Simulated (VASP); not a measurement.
Method: PBE GGA, VASP's PBE PAW potentials (set 64) (plane waves; VASP 6.6.1).

Input for VASP

INCAR:
```
# general
SYSTEM  = GaZn35O35
PREC    = Normal
ENCUT   = 400
LREAL   = Auto   # projection in real space or not
LASPH   = .TRUE.   # aspherical one-centre terms
ISYM    = 0
NELECT  = 632.0

# electronic loop
EDIFF   = 1E-5
NELM    = 100   # most electronic steps
NELMIN  = 4
ALGO    = Fast   # Davidson, then RMM-DIIS
LMAXMIX = 4   # l cut-off of mixed one-centre charges

# smearing
ISMEAR  = 0
SIGMA   = 0.05   # width (eV)

# functional
GGA     = PE   # PBE

# spin
ISPIN   = 2   # spin-polarised
MAGMOM  = 71*0.0282
NUPDOWN = 2

# ions
IBRION  = 2   # conjugate gradients
NSW     = 70   # most ionic steps
ISIF    = 2
EDIFFG  = -0.03

# output
LWAVE   = .TRUE.
LCHARG  = .FALSE.
LORBIT  = 10
```

KPOINTS:
```
kpoints
0
gamma
 1 1 1
0 0 0
```

### POSCAR
```
GaZn35O35
1.0
  4.9323206973  -8.5430314063   0.0000000000
  4.9323206973   8.5430314063   0.0000000000
  0.0000000000   0.0000000000  10.5847754337
Zn O Ga
35 35 1
Cartesian
  1.6441052550  -0.9492247626   2.6461938584
  1.6441052550   0.9492247626   0.0000000000
  1.6441052550  -0.9492247626   7.9385815753
  1.6131746719   0.9438341098   5.2479528296
  3.2888911702   1.8751270494   2.6299568129
  3.2882154423   3.7969075934   0.0000000000
  3.2882105100   1.8984495252   7.9385815753
  3.2904892421   3.7533125041   5.2507683798
  4.9323206973   4.7461323560   2.6461938584
  4.9323206973   6.6445818811   0.0000000000
  4.9323206973   4.7461323560   7.9385815753
  4.9323206973   6.6445818811   5.2923877169
  3.2882154423  -3.7969075934   2.6461938584
  3.2882105100  -1.8984495252   0.0000000000
  3.2882154423  -3.7969075934   7.9385815753
  3.2882105100  -1.8984495252   5.2923877169
  4.9323206973  -0.9492333056   2.6461938584
  4.9323206973   0.9492333056   0.0000000000
  4.9323206973  -0.9492333056   7.9385815753
  6.5764308846   1.8984495252   2.6461938584
  6.5764259523   3.7969075934   0.0000000000
  6.5764308846   1.8984495252   7.9385815753
  6.5764259523   3.7969075934   5.2923877169
  4.9323206973  -6.6445818811   2.6461938584
  4.9323206973  -4.7461323560   0.0000000000
  4.9323206973  -6.6445818811   7.9385815753
  4.9323206973  -4.7461323560   5.2923877169
  6.5764259523  -3.7969075934   2.6461938584
  6.5764308846  -1.8984495252   0.0000000000
  6.5764259523  -3.7969075934   7.9385815753
  6.5764308846  -1.8984495252   5.2923877169
  8.2205361396  -0.9492247626   2.6461938584
  8.2205361396   0.9492247626   0.0000000000
  8.2205361396  -0.9492247626   7.9385815753
  8.2205361396   0.9492247626   5.2923877169
  1.6441052550  -0.9492247626   4.6678859663
  1.6441052550   0.9492247626   2.0216921078
  1.6441052550  -0.9492247626   9.9602736831
  1.6441052550   0.9492247626   7.3140798247
  3.2882154423   3.7969075934   2.0216921078
  3.2882105100   1.8984495252   9.9602736831
  3.2882154423   3.7969075934   7.3140798247
  4.9323206973   4.7461323560   4.6678859663
  4.9323206973   6.6445818811   2.0216921078
  4.9323206973   4.7461323560   9.9602736831
  4.9323206973   6.6445818811   7.3140798247
  3.2882154423  -3.7969075934   4.6678859663
  3.2882105100  -1.8984495252   2.0216921078
  3.2882154423  -3.7969075934   9.9602736831
  3.2882105100  -1.8984495252   7.3140798247
  4.9323206973  -0.9492333056   4.6678859663
  4.9323206973   0.9492333056   2.0216921078
  4.9323206973  -0.9492333056   9.9602736831
  4.9323206973   0.9492333056   7.3140798247
  6.5764308846   1.8984495252   4.6678859663
  6.5764259523   3.7969075934   2.0216921078
  6.5764308846   1.8984495252   9.9602736831
  6.5764259523   3.7969075934   7.3140798247
  4.9323206973  -6.6445818811   4.6678859663
  4.9323206973  -4.7461323560   2.0216921078
  4.9323206973  -6.6445818811   9.9602736831
  4.9323206973  -4.7461323560   7.3140798247
  6.5764259523  -3.7969075934   4.6678859663
  6.5764308846  -1.8984495252   2.0216921078
  6.5764259523  -3.7969075934   9.9602736831
  6.5764308846  -1.8984495252   7.3140798247
  8.2205361396  -0.9492247626   4.6678859663
  8.2205361396   0.9492247626   2.0216921078
  8.2205361396  -0.9492247626   9.9602736831
  8.2205361396   0.9492247626   7.3140798247
  4.9114619131   0.9048522575   5.2728799757
```

POTCAR, in this order: Zn O Ga (PBE.64 set). Program: vasp_gam.

The resulting files:

### OSZICAR
```
...
RMM:   3    -0.315293636812E+03   -0.93704E-03   -0.22707E-02  1520   0.328E-01    0.198E-01
RMM:   4    -0.315293495984E+03    0.14083E-03   -0.27111E-03  1572   0.120E-01    0.137E-01
RMM:   5    -0.315293398733E+03    0.97251E-04   -0.70905E-04  1520   0.614E-02    0.558E-02
RMM:   6    -0.315293421086E+03   -0.22353E-04   -0.21340E-04  1481   0.266E-02    0.311E-02
RMM:   7    -0.315293413214E+03    0.78715E-05   -0.43707E-05  1089   0.131E-02
   5 F= -.31529341E+03 E0= -.31527938E+03  d E =-.463887E-01  mag=     2.0000
       N       E                     dE             d eps       ncg     rms          rms(c)
DAV:   1    -0.315305739862E+03   -0.12319E-01   -0.45695E+00  1600   0.406E+00    0.364E-01
RMM:   2    -0.315312587024E+03   -0.68472E-02   -0.75558E-02  1520   0.572E-01    0.245E-01
RMM:   3    -0.315312950862E+03   -0.36384E-03   -0.89157E-03  1520   0.207E-01    0.129E-01
RMM:   4    -0.315312917636E+03    0.33227E-04   -0.11528E-03  1526   0.816E-02    0.862E-02
RMM:   5    -0.315312892235E+03    0.25400E-04   -0.32532E-04  1520   0.416E-02    0.280E-02
RMM:   6    -0.315312900624E+03   -0.83884E-05   -0.89332E-05  1372   0.179E-02
   6 F= -.31531290E+03 E0= -.31529885E+03  d E =-.194874E-01  mag=     2.0000
       N       E                     dE             d eps       ncg     rms          rms(c)
DAV:   1    -0.315314305283E+03   -0.14130E-02   -0.17798E+00  1624   0.253E+00    0.230E-01
RMM:   2    -0.315316995404E+03   -0.26901E-02   -0.29663E-02  1520   0.358E-01    0.154E-01
RMM:   3    -0.315317147041E+03   -0.15164E-03   -0.35162E-03  1520   0.130E-01    0.803E-02
RMM:   4    -0.315317138776E+03    0.82648E-05   -0.46073E-04  1528   0.511E-02    0.537E-02
RMM:   5    -0.315317128848E+03    0.99279E-05   -0.12489E-04  1448   0.259E-02    0.178E-02
RMM:   6    -0.315317131891E+03   -0.30429E-05   -0.35210E-05  1062   0.111E-02
   7 F= -.31531713E+03 E0= -.31530308E+03  d E =-.237187E-01  mag=     2.0000
       N       E                     dE             d eps       ncg     rms          rms(c)
DAV:   1    -0.315317165404E+03   -0.36556E-04   -0.13377E-01  1696   0.695E-01    0.642E-02
RMM:   2    -0.315317370159E+03   -0.20476E-03   -0.22637E-03  1520   0.988E-02    0.426E-02
RMM:   3    -0.315317381703E+03   -0.11544E-04   -0.26936E-04  1499   0.358E-02    0.222E-02
RMM:   4    -0.315317381099E+03    0.60345E-06   -0.36352E-05  1077   0.143E-02
   8 F= -.31531738E+03 E0= -.31530333E+03  d E =-.239679E-01  mag=     2.0000
       N       E                     dE             d eps       ncg     rms          rms(c)
DAV:   1    -0.315313184736E+03    0.41970E-02   -0.59386E+00  1528   0.469E+00    0.429E-01
RMM:   2    -0.315325846313E+03   -0.12662E-01   -0.13650E-01  1520   0.728E-01    0.253E-01
RMM:   3    -0.315326517047E+03   -0.67073E-03   -0.15742E-02  1520   0.271E-01    0.140E-01
RMM:   4    -0.315326451584E+03    0.65463E-04   -0.17392E-03  1534   0.972E-02    0.102E-01
RMM:   5    -0.315326382985E+03    0.68599E-04   -0.49787E-04  1519   0.514E-02    0.367E-02
RMM:   6    -0.315326396872E+03   -0.13887E-04   -0.14539E-04  1420   0.225E-02    0.230E-02
RMM:   7    -0.315326393798E+03    0.30737E-05   -0.25157E-05   990   0.101E-02
   9 F= -.31532639E+03 E0= -.31531234E+03  d E =-.901270E-02  mag=     2.0000
       N       E                     dE             d eps       ncg     rms          rms(c)
DAV:   1    -0.315324847772E+03    0.15491E-02   -0.98937E-01  1568   0.192E+00    0.171E-01
RMM:   2    -0.315326998403E+03   -0.21506E-02   -0.23125E-02  1520   0.299E-01    0.102E-01
RMM:   3    -0.315327107383E+03   -0.10898E-03   -0.26580E-03  1520   0.111E-01    0.591E-02
RMM:   4    -0.315327093643E+03    0.13740E-04   -0.29476E-04  1505   0.397E-02    0.421E-02
RMM:   5    -0.315327080745E+03    0.12898E-04   -0.85867E-05  1376   0.213E-02    0.158E-02
RMM:   6    -0.315327082989E+03   -0.22435E-05   -0.25401E-05  1009   0.934E-03
  10 F= -.31532708E+03 E0= -.31531303E+03  d E =-.970189E-02  mag=     2.0000
       N       E                     dE             d eps       ncg     rms          rms(c)
DAV:   1    -0.315323813417E+03    0.32673E-02   -0.35376E+00  1560   0.361E+00    0.305E-01
RMM:   2    -0.315330513425E+03   -0.67000E-02   -0.71867E-02  1520   0.517E-01    0.159E-01
RMM:   3    -0.315330837334E+03   -0.32391E-03   -0.81340E-03  1520   0.193E-01    0.928E-02
RMM:   4    -0.315330803972E+03    0.33362E-04   -0.84994E-04  1532   0.674E-02    0.688E-02
RMM:   5    -0.315330765881E+03    0.38091E-04   -0.23788E-04  1485   0.352E-02    0.216E-02
RMM:   6    -0.315330772783E+03   -0.69016E-05   -0.67472E-05  1300   0.158E-02
  11 F= -.31533077E+03 E0= -.31531674E+03  d E =-.368979E-02  mag=     2.0000
       N       E                     dE             d eps       ncg     rms          rms(c)
DAV:   1    -0.315328265631E+03    0.25003E-02   -0.13319E+00  1592   0.221E+00    0.191E-01
RMM:   2    -0.315330819603E+03   -0.25540E-02   -0.27377E-02  1520   0.319E-01    0.999E-02
RMM:   3    -0.315330946130E+03   -0.12653E-03   -0.31024E-03  1520   0.119E-01    0.576E-02
RMM:   4    -0.315330935272E+03    0.10859E-04   -0.32773E-04  1509   0.418E-02    0.426E-02
RMM:   5    -0.315330921846E+03    0.13426E-04   -0.90586E-05  1371   0.218E-02    0.136E-02
RMM:   6    -0.315330924573E+03   -0.27270E-05   -0.26118E-05  1009   0.970E-03
  12 F= -.31533092E+03 E0= -.31531691E+03  d E =-.384158E-02  mag=     2.0000
       N       E                     dE             d eps       ncg     rms          rms(c)
DAV:   1    -0.315330705061E+03    0.21679E-03   -0.18478E-01  1656   0.824E-01    0.671E-02
RMM:   2    -0.315331043665E+03   -0.33860E-03   -0.36443E-03  1520   0.117E-01    0.349E-02
RMM:   3    -0.315331058954E+03   -0.15289E-04   -0.41374E-04  1495   0.434E-02    0.208E-02
RMM:   4    -0.315331056737E+03    0.22172E-05   -0.42924E-05  1168   0.151E-02
  13 F= -.31533106E+03 E0= -.31531703E+03  d E =-.397375E-02  mag=     2.0000
       N       E                     dE             d eps       ncg     rms          rms(c)
DAV:   1    -0.315330115041E+03    0.94391E-03   -0.21861E+00  1536   0.283E+00    0.207E-01
RMM:   2    -0.315333152967E+03   -0.30379E-02   -0.32797E-02  1520   0.376E-01    0.125E-01
RMM:   3    -0.315333334411E+03   -0.18144E-03   -0.40289E-03  1520   0.140E-01    0.682E-02
RMM:   4    -0.315333323727E+03    0.10684E-04   -0.44061E-04  1523   0.509E-02    0.533E-02
RMM:   5    -0.315333305371E+03    0.18355E-04   -0.11862E-04  1416   0.260E-02    0.187E-02
RMM:   6    -0.315333308586E+03   -0.32144E-05   -0.37200E-05  1093   0.113E-02
  14 F= -.31533331E+03 E0= -.31531928E+03  d E =-.225185E-02  mag=     2.0000
       N       E                     dE             d eps       ncg     rms          rms(c)
DAV:   1    -0.315332192374E+03    0.11130E-02   -0.10302E+00  1568   0.194E+00    0.147E-01
RMM:   2    -0.315333635127E+03   -0.14428E-02   -0.15585E-02  1520   0.259E-01    0.889E-02
RMM:   3    -0.315333724628E+03   -0.89500E-04   -0.19290E-03  1520   0.970E-02    0.472E-02
RMM:   4    -0.315333721854E+03    0.27742E-05   -0.21889E-04  1496   0.359E-02    0.368E-02
RMM:   5    -0.315333714131E+03    0.77226E-05   -0.56650E-05  1308   0.180E-02
  15 F= -.31533371E+03 E0= -.31531968E+03  d E =-.265739E-02  mag=     2.0000
       N       E                     dE             d eps       ncg     rms          rms(c)
DAV:   1    -0.315332501248E+03    0.12206E-02   -0.20493E+00  1568   0.272E+00    0.190E-01
RMM:   2    -0.315334991811E+03   -0.24906E-02   -0.26911E-02  1520   0.343E-01    0.120E-01
RMM:   3    -0.315335141993E+03   -0.15018E-03   -0.33483E-03  1520   0.129E-01    0.627E-02
RMM:   4    -0.315335136464E+03    0.55293E-05   -0.40896E-04  1526   0.492E-02    0.528E-02
RMM:   5    -0.315335121367E+03    0.15096E-04   -0.11319E-04  1409   0.243E-02    0.161E-02
RMM:   6    -0.315335124737E+03   -0.33700E-05   -0.32782E-05  1054   0.104E-02
  16 F= -.31533512E+03 E0= -.31532109E+03  d E =-.141061E-02  mag=     2.0000
```

File OUTCAR:
```
------------------------ aborting loop because EDIFF is reached ----------------------------------------
  FORCE on cell =-STRESS in cart. coord.  units (eV):
  Direction    XX          YY          ZZ          XY          YZ          ZX
  --------------------------------------------------------------------------------------
  Total      -31.0533900    -30.1796184    -31.3012430      0.2890974      0.1048118     -0.2276130
  in kB      -55.7756508    -54.2062511    -56.2208249      0.5192539      0.1882547     -0.4088205
  external PRESSURE =     -55.4009089 kB  Pullay stress =       0.0000000 kB
  volume of cell :      892.02
      direct lattice vectors                 reciprocal lattice vectors
     4.932320697 -8.543031406  0.000000000     0.101372159 -0.058527234  0.000000000
     4.932320697  8.543031406  0.000000000     0.101372159  0.058527234  0.000000000
     0.000000000  0.000000000 10.584775434     0.000000000  0.000000000  0.094475316
  FREE ENERGIE OF THE ION-ELECTRON SYSTEM (eV)
  ---------------------------------------------------
  free  energy   TOTEN  =      -315.3351247372 eV

  energy  without entropy=     -315.3070643009  energy(sigma->0) =     -315.32109452

 total charge

# of ion       s       p       d       tot
------------------------------------------
    1        0.446   0.450   9.884  10.780
    2        0.447   0.444   9.878  10.769
    3        0.446   0.445   9.881  10.772
    4        0.472   0.413   9.846  10.731
    5        0.467   0.423   9.850  10.740
    6        0.447   0.444   9.879  10.769
    7        0.445   0.448   9.884  10.777
    8        0.472   0.412   9.845  10.729
    9        0.446   0.449   9.884  10.780
   10        0.448   0.448   9.879  10.774
   11        0.446   0.445   9.881  10.772
   12        0.447   0.440   9.880  10.767
   13        0.447   0.450   9.882  10.779
   14        0.447   0.445   9.878  10.770
   15        0.447   0.448   9.881  10.776
   16        0.443   0.441   9.883  10.767
   17        0.446   0.447   9.883  10.777
   18        0.448   0.451   9.881  10.781
   19        0.444   0.440   9.880  10.765
   20        0.446   0.447   9.883  10.777
   21        0.447   0.445   9.878  10.770
   22        0.444   0.440   9.880  10.764
   23        0.443   0.441   9.883  10.767
   24        0.446   0.448   9.883  10.778
   25        0.448   0.447   9.878  10.773
   26        0.446   0.444   9.880  10.770
   27        0.445   0.446   9.885  10.776
   28        0.446   0.448   9.883  10.778
   29        0.447   0.444   9.878  10.769
   30        0.446   0.443   9.880  10.769
   31        0.445   0.432   9.877  10.755
   32        0.448   0.449   9.883  10.780
   33        0.447   0.444   9.878  10.769
   34        0.447   0.448   9.881  10.776
   35        0.445   0.433   9.878  10.756
   36        1.580   3.441   0.000   5.021
   37        1.579   3.442   0.000   5.021
   38        1.579   3.441   0.000   5.021
   39        1.578   3.444   0.000   5.022
   40        1.579   3.442   0.000   5.021
   41        1.578   3.446   0.000   5.024
   42        1.578   3.443   0.000   5.022
   43        1.580   3.441   0.000   5.021
   44        1.578   3.447   0.000   5.025
   45        1.579   3.441   0.000   5.021
   46        1.578   3.445   0.000   5.023
   47        1.578   3.446   0.000   5.024
   48        1.578   3.447   0.000   5.025
   49        1.579   3.443   0.000   5.022
   50        1.578   3.449   0.000   5.027
   51        1.584   3.431   0.000   5.016
   52        1.579   3.447   0.000   5.026
   53        1.579   3.441   0.000   5.020
   54        1.582   3.438   0.000   5.021
   55        1.584   3.431   0.000   5.015
   56        1.578   3.447   0.000   5.025
   57        1.579   3.441   0.000   5.020
   58        1.578   3.448   0.000   5.026
   59        1.580   3.435   0.000   5.015
   60        1.578   3.447   0.000   5.026
   61        1.579   3.441   0.000   5.020
   62        1.578   3.446   0.000   5.025
   63        1.580   3.434   0.000   5.015
   64        1.578   3.446   0.000   5.024
   65        1.579   3.441   0.000   5.020
   66        1.578   3.447   0.000   5.025
   67        1.578   3.450   0.000   5.027
   68        1.578   3.446   0.000   5.024
   69        1.579   3.442   0.000   5.022
   70        1.578   3.447   0.000   5.025
   71        1.005   1.031   0.264   2.300
--------------------------------------------------
tot         71.965 137.017 345.993 554.975

 magnetization (x)

# of ion       s       p       d       tot
------------------------------------------
    1        0.007   0.000   0.008   0.015
    2        0.006   0.000   0.011   0.016
    3        0.006  -0.000   0.008   0.014
    4       -0.001   0.008   0.003   0.010
    5       -0.001   0.008   0.006   0.012
    6        0.006   0.000   0.011   0.016
    7        0.007  -0.000   0.005   0.011
    8       -0.001   0.008   0.003   0.010
    9        0.007   0.000   0.008   0.015
   10        0.007   0.000   0.013   0.020
...
```
(Selected blocks of OUTCAR.)

**CONTCAR**
```
GaZn35O35
   1.00000000000000
     4.9323206972999998   -8.5430314063000008    0.0000000000000000
     4.9323206972999998    8.5430314063000008    0.0000000000000000
     0.0000000000000000    0.0000000000000000   10.5847754337000008
  Zn              O               Ga
    35    35     1
Direct
     0.2232536039243037    0.1104847489637680    0.2497197823575319
     0.1115429034863609    0.2225667693474386    0.0023175605408616
     0.2225054482284745    0.1109365622343298    0.7510769786041458
     0.1117104198426422    0.2204825235105043    0.5007240780307842
     0.2239437708932790    0.4452163050729836    0.2518949484025216
     0.1115428442540679    0.5553659901335897    0.0022720316003263
     0.2221816844905110    0.4441701045291350    0.7529021897937898
     0.1125419583319519    0.5570745719832477    0.5002749820454679
     0.2232260189877535    0.7792125865286218    0.2496643007470896
     0.1110535318423581    0.8887149000300110    0.9998090512248519
     0.2224371511077697    0.7777978194555633    0.7510033944668557
     0.1117752547186367    0.8887969603927769    0.5005948282295680
     0.5563302620230817    0.1113202777812210    0.2496495399559355
     0.4449716579743029    0.2230317047323588    0.0003403031166278
     0.5556525596429812    0.1110663425072605    0.7510665338252805
     0.4450523853374935    0.2208813683962463    0.5018126329166619
     0.5565875491510306    0.4439158323999178    0.2501848594364460
     0.4450828775860887    0.5556528261312287    0.0023630151263018
     0.5562953494016218    0.4446191913928878    0.7489148564761072
     0.5565441329711928    0.7790014876196864    0.2500165175686399
     0.4449710297474733    0.8884090623456040    0.0002168041155394
     0.5561572587931808    0.7778698434129602    0.7489602049067515
     0.4450450076252201    0.8905337648607758    0.5018081417637470
     0.8882556109143098    0.1111657878667942    0.2500387314246663
     0.7779020265678586    0.2222949418642549    0.9996908094383790
     0.8894388813104772    0.1112584749409318    0.7508901991469794
     0.7782415108235714    0.2222756769784724    0.5022760806835039
     0.8882446600550823    0.4434194225527067    0.2501279483341401
     0.7774200475192490    0.5553312407387970    0.0005420687724970
     0.8897315247195654    0.4447541999827396    0.7507094847602720
     0.7784977432511638    0.5568729760575265    0.5010502444959133
     0.8895912767384917    0.7779794856348392    0.2502654198528783
     0.7772880916876352    0.8885300338893304    0.0004748578418874
     0.8894163352203027    0.7779673983446423    0.7508789048365921
     0.7784492095920650    0.8876034181350920    0.5010328261246301
     0.2234013783472830    0.1130764286518455    0.4397991004111925
     0.1132652449962020    0.2255817285163604    0.1942409922098794
     0.2221004337709626    0.1118754836097321    0.9406725393780540
     0.1128332193090530    0.2244251169224196    0.6878460072478255
     0.1131277772177546    0.5540645223247007    0.1941651612689113
     0.2235575165914108    0.4449207617957259    0.9409820834635648
     0.1130332860282028    0.5547300139834760    0.6876016910110889
     0.2234622775174985    0.7763894288247878    0.4397271201540451
     0.1115836804383598    0.8890585034170522    0.1897305967358582
     0.2220286898342888    0.7765649127827535    0.9406426376818623
     0.1117331235582784    0.8890474694084485    0.6899787153876246
     0.5569452533944005    0.1115803881844049    0.4396745269331737
     0.4453916925276629    0.2232164589993544    0.1905263730579816
     0.5551792357007959    0.1108214723706121    0.9404810513742505
     0.4446572798995639    0.2226622231558559    0.6902377048424675
     0.5482981097913837    0.4500297354418086    0.4435534934208216
     0.4437499235610152    0.5550346504977325    0.1932873687726353
     0.5549306306400408    0.4455725267108390    0.9381161781504745
     0.4422511422099598    0.5542337536378985    0.6771999630146915
     0.5484959343925618    0.7647716018005658    0.4434208211479503
     0.4453942967478431    0.8885184282011921    0.1904642621644785
     0.5547200855649945    0.7755343219884624    0.9381585212198926
     0.4447096387371423    0.8884005965100422    0.6902619195870567
     0.8915632789866897    0.1123596703669014    0.4406312746926175
     0.7783189734346361    0.2223312786247633    0.1895121550059766
     0.8902693316063792    0.1113759877157956    0.9406341186237880
     0.7782346310188829    0.2223318438686431    0.6910742686130571
     0.8918289695064060    0.4453971115279327    0.4406641176601117
     0.7774358143519723    0.5549065074746674    0.1910327685712652
     0.8903693087740776    0.4454819391320503    0.9404811264886838
     0.7781088316016943    0.5555306926197378    0.6896104689976590
     0.8894643020030126    0.7777478471317355    0.4395798779747252
     0.7774562528462597    0.8888784869159825    0.1909669965568936
     0.8885212017560646    0.7775156894195099    0.9403207829065120
     0.7779604818275706    0.8889122798375098    0.6896015634503756
     0.4223941927481400    0.5443215368804503    0.4930495408584695
```

At this cut-off the stress carries a Pulay error, which pulls relaxed volumes low. The cell is charged, with a uniform compensating background. The supercell is sampled at Γ alone, which is coarse: total energies, pressure and levels can be off, energies of defects by several tenths of an eV.

The cell is a supercell with a defect, built from ZnO (wurtzite): Ga_Zn-vac_O, charge +1. NUPDOWN = 2 holds it in a high-spin state with a moment of 2 μB. This is an excited state, not the ground state: the highest filled spin-up level (2.09 eV) lies above a spin-down level that is only about half filled (0.80 eV). The smearing spreads one electron over this level and a nearly degenerate one at 0.79 eV, so the state has fractional occupations and isn't a clean triplet configuration. The energy and relaxed geometry belong to this state.
